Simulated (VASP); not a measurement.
Output of a VASP run:

**OSZICAR**
```
       N       E                     dE             d eps       ncg     rms          rms(c)
DAV:   1     0.407875206191E+03    0.40788E+03   -0.25133E+04  4736   0.135E+03
DAV:   2     0.135276174070E+01   -0.40652E+03   -0.39572E+03  5288   0.385E+02
DAV:   3    -0.237990881623E+02   -0.25152E+02   -0.24819E+02  5760   0.991E+01
DAV:   4    -0.240554601627E+02   -0.25637E+00   -0.25629E+00  4808   0.108E+01
DAV:   5    -0.240577538084E+02   -0.22936E-02   -0.22935E-02  5744   0.890E-01    0.235E+01
DAV:   6    -0.193841734900E+02    0.46736E+01   -0.23473E+01  7224   0.522E+01    0.165E+01
DAV:   7    -0.192477354798E+02    0.13644E+00   -0.27950E+00  4736   0.128E+01    0.965E+00
DAV:   8    -0.192278981968E+02    0.19837E-01   -0.11389E+00  5288   0.655E+00    0.212E+00
DAV:   9    -0.191552593018E+02    0.72639E-01   -0.27501E-01  6808   0.395E+00    0.457E-01
DAV:  10    -0.191566555536E+02   -0.13963E-02   -0.32485E-02  4976   0.113E+00    0.196E-01
DAV:  11    -0.191565866853E+02    0.68868E-04   -0.10107E-03  5720   0.228E-01    0.800E-02
DAV:  12    -0.191566288168E+02   -0.42132E-04   -0.20330E-04  5048   0.970E-02    0.384E-02
DAV:  13    -0.191566270507E+02    0.17661E-05   -0.39805E-05  5560   0.441E-02    0.149E-02
DAV:  14    -0.191566290915E+02   -0.20409E-05   -0.19741E-05  5216   0.283E-02    0.855E-03
DAV:  15    -0.191566287798E+02    0.31178E-06   -0.20841E-06  3464   0.978E-03
   1 F= -.19156629E+02 E0= -.19156629E+02  d E =-.104481E-30
```

File OUTCAR:
```
------------------------ aborting loop because EDIFF is reached ----------------------------------------
  FORCE on cell =-STRESS in cart. coord.  units (eV):
  Direction    XX          YY          ZZ          XY          YZ          ZX
  --------------------------------------------------------------------------------------
  Total       -2.1379842     -2.4365821     -2.5119031      0.1098869      0.7554864     -0.2095189
  in kB      -34.1541325    -38.9242112    -40.1274585      1.7554350     12.0688366     -3.3470481
  external PRESSURE =     -37.7352674 kB  Pullay stress =       0.0000000 kB
  volume of cell :      100.29
      direct lattice vectors                 reciprocal lattice vectors
     3.618605000  0.000000000  0.000000000     0.276349588  0.159550457  0.000000000
    -1.809302000  3.133804000  0.000000000     0.000000000  0.319101003  0.000000000
     0.000000000  0.000000000  8.844205000     0.000000000  0.000000000  0.113068388
  FREE ENERGIE OF THE ION-ELECTRON SYSTEM (eV)
  ---------------------------------------------------
  free  energy   TOTEN  =       -19.1566287798 eV

  energy  without entropy=      -19.1566287798  energy(sigma->0) =      -19.15662878
```
(Selected blocks of OUTCAR.)

File POSCAR:
```
HgO
1
    3.6186050000     0.0000000000     0.0000000000
   -1.8093020000     3.1338040000     0.0000000000
    0.0000000000     0.0000000000     8.8442050000
Hg O
3 3
Direct
  0.2499720000   0.2389070000   0.4986450000
  0.7501000000   0.0014170000   0.8315990000
  0.0003430000   0.7523500000   0.1744470000
  0.5440910000   0.5425150000   0.0019700000
  0.4648450000   0.0189630000   0.3307200000
 -0.0093500000   0.4458480000   0.6626200000
```

Question: Write an INCAR and KPOINTS that could have produced this output.

Answer: One answer among several that fit: the input of the run itself, PBEsol GGA, plane waves, VASP's PBE PAW potentials (set 64).

KPOINTS:
```
Automatic mesh
0
Gamma
7 7 3
0 0 0
```

**INCAR**
```
SYSTEM = HgO
PREC = Accurate
ENCUT = 400
EDIFF = 1E-6
NELM = 100
ALGO = Normal
LREAL = .FALSE.
LASPH = .TRUE.
ISMEAR = 0
SIGMA = 0.01
GGA = PS
LMAXMIX = 6
LWAVE = .FALSE.
LCHARG = .FALSE.
ISIF = 2
```

POTCAR, in this order: Hg O (PBE.64 set). Program: vasp_std.

At this cut-off the stress carries a Pulay error, which pulls relaxed volumes low.

The structure comes from a computed database's HgO entry (P3_121); how it stands against other phases isn't given here. The cell was not relaxed at this level, atoms are displaced from their ideal sites.
